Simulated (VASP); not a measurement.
Method: PBE GGA, VASP's PBE PAW potentials (set 64) (plane waves; VASP 6.6.1).

VASP ran on this input.

POSCAR:
```
InN
1.0
  0.0000000000   2.4900000000   2.4900000000
  2.4900000000   0.0000000000   2.4900000000
  2.4900000000   2.4900000000   0.0000000000
In N
1 1
Cartesian
  0.0000000000   0.0000000000   0.0000000000
  1.2450000000   1.2450000000   1.2450000000
```

**KPOINTS**
```
Automatic mesh
0
Gamma
8 8 8
0 0 0
```

**INCAR**
```
ISMEAR = 0   # Gaussian
ALGO = Normal   # blocked Davidson
ENCUT = 520   # plane-wave cut-off (eV)
EDIFF = 1E-6
NSW = 60   # most ionic steps
LMAXMIX = 4   # l cut-off of mixed one-centre charges
LCHARG = .FALSE.
SYSTEM = InN
LASPH = .TRUE.
PREC = Accurate
ISIF = 3
EDIFFG = -0.01
IBRION = 2   # conjugate gradients
LWAVE = .FALSE.
LREAL = .FALSE.   # projection in real space or not
SIGMA = 0.05   # width (eV)
NELM = 100   # most electronic steps
GGA = PE
```

POTCAR, in this order: In_d N (PBE.64 set). Program: vasp_std.

What will the output report for the number of irreducible k-points (NKPTS), number of bands (NBANDS), largest plane-wave count, number of space-group operations, FFT grid (NGX, NGY, NGZ)?

```yaml
number of irreducible k-points (NKPTS): 29
number of bands (NBANDS): 13
largest_plane_wave_count: 869
number_of_space_group_operations: 24
FFT grid (NGX, NGY, NGZ): 28 × 28 × 28
```

The compound is InN in the zinc blende structure, a metastable form; wurtzite is the usual one. This run relaxes it. Symmetry was kept, so distortions that lower it aren't found.
